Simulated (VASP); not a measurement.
All values below come from vdW-DF2, VASP's PBE PAW potentials (set 64) (plane waves; VASP).

VASP ran on this input.

### POSCAR
```
FeO
1
    4.5483350834     2.4497399541     2.4497399541
    2.4497399541     4.5483350834     2.4497399541
    2.4497399541     2.4497399541     4.5483350834
Fe O
2 2
Direct
  1.0000000000   0.0000000000   1.0000000000
  0.5000000000   0.5000000000   0.5000000000
  0.2500000000   0.2500000000   0.2500000000
  0.7500000000   0.7500000000   0.7500000000
```

File KPOINTS:
```
k-points along high-symmetry lines
12
Line-mode
Reciprocal
  0.000000   0.000000   0.000000 ! GAMMA
  0.500000   0.500000   0.500000 ! T

  0.500000   0.500000   0.500000 ! T
  0.812500   0.187500   0.500000 ! H_2

  0.500000  -0.187500   0.187500 ! H_0
  0.500000   0.000000  -0.000000 ! L

  0.500000   0.000000  -0.000000 ! L
  0.000000   0.000000   0.000000 ! GAMMA

  0.000000   0.000000   0.000000 ! GAMMA
  0.343750  -0.343750  -0.000000 ! S_0

  0.656250  -0.000000   0.343750 ! S_2
  0.500000   0.000000   0.500000 ! F

  0.500000   0.000000   0.500000 ! F
  0.000000   0.000000   0.000000 ! GAMMA
```

### INCAR
```
SYSTEM = FeO
PREC = Accurate
ENCUT = 520
EDIFF = 1E-7
NELM = 100
ALGO = Normal
LREAL = .FALSE.
LASPH = .TRUE.
ISMEAR = 0
SIGMA = 0.05
GGA = ML
ZAB_VDW = -1.8867
LUSE_VDW = .TRUE.
AGGAC = 0.0
LMAXMIX = 4
ISPIN = 2
MAGMOM = 3.4 -3.4 0.0 0.0
LORBIT = 11
LWAVE = .FALSE.
LCHARG = .FALSE.
ICHARG = 11
```

POTCAR, in this order: Fe O (PBE.64 set). Program: vasp_std. Read from the step before: CHGCAR.

What VASP printed:

OSZICAR:
```
       N       E                     dE             d eps       ncg     rms          rms(c)
DAV:   1     0.233134224976E+03    0.23313E+03   -0.14227E+04  6072   0.191E+03
DAV:   2     0.121316255054E+02   -0.22100E+03   -0.21447E+03  6148   0.390E+02
DAV:   3    -0.174834423810E+02   -0.29615E+02   -0.27305E+02  8454   0.142E+02
DAV:   4    -0.193549279210E+02   -0.18715E+01   -0.18403E+01  7352   0.357E+01
DAV:   5    -0.194049734009E+02   -0.50045E-01   -0.49907E-01  7506   0.543E+00
DAV:   6    -0.194068587444E+02   -0.18853E-02   -0.18844E-02  7868   0.918E-01
DAV:   7    -0.194069120195E+02   -0.53275E-04   -0.53268E-04  7860   0.123E-01
DAV:   8    -0.194069133517E+02   -0.13323E-05   -0.13320E-05  7576   0.166E-02
DAV:   9    -0.194069134090E+02   -0.57280E-07   -0.57494E-07  4450   0.247E-03
   1 F= -.19406913E+02 E0= -.19399262E+02  d E =-.153029E-01  mag=    -0.0000
```

OUTCAR:
```



 magnetization (x)

# of ion       s       p       d       tot
------------------------------------------
    1        0.011  -0.002   3.364   3.374
    2       -0.011   0.002  -3.364  -3.374
    3        0.000   0.000   0.000   0.000
    4        0.000   0.000   0.000   0.000
--------------------------------------------------
tot          0.000   0.000   0.000   0.000
```
(Selected blocks of OUTCAR.)

File OUTCAR:
```
 val. band max:        5.3513153126   @ k =   0.1875  -0.1875   0.0000

 cond. band min:       5.3561729533   @ k =   0.3636   0.3636   0.3636



 spin component 1

 k-point     1 :       0.0000    0.0000    0.0000
  band No.  band energies     occupation
      1     -14.3683      1.00000
      2     -13.5385      1.00000
      3      -2.4478      1.00000
      4       0.4198      1.00000
      5       0.4198      1.00000
      6       1.7554      1.00000
      7       2.3685      1.00000
      8       2.5390      1.00000
      9       2.5390      1.00000
     10       2.5605      1.00000
     11       2.5605      1.00000
     12       3.5767      1.00000
     13       3.5768      1.00000
     14       5.1376      1.00000
     15       5.3926      0.12514
     16       5.3928      0.12444
     17       6.4307      0.00000
     18       7.1513      0.00000

 k-point     2 :       0.0455    0.0455    0.0455
  band No.  band energies     occupation
      1     -14.3646      1.00000
      2     -13.5434      1.00000
      3      -2.4334      1.00000
      4       0.4241      1.00000
      5       0.4241      1.00000
      6       1.6910      1.00000
      7       2.4023      1.00000
      8       2.5059      1.00000
      9       2.5059      1.00000
     10       2.5691      1.00000
     11       2.5691      1.00000
     12       3.6019      1.00000
     13       3.6019      1.00000
     14       5.1447      1.00000
     15       5.3919      0.12975
     16       5.3920      0.12903
     17       6.4553      0.00000
     18       7.1462      0.00000

 k-point     3 :       0.0909    0.0909    0.0909
  band No.  band energies     occupation
      1     -14.3534      1.00000
      2     -13.5576      1.00000
      3      -2.3903      1.00000
      4       0.4370      1.00000
      5       0.4370      1.00000
      6       1.5296      1.00000
      7       2.4336      1.00000
      8       2.4336      1.00000
...
```

The density is held fixed in this step, so its total energy and stress have no physical meaning.

The compound is FeO in the rock salt, AFM-II order structure. It was relaxed first.
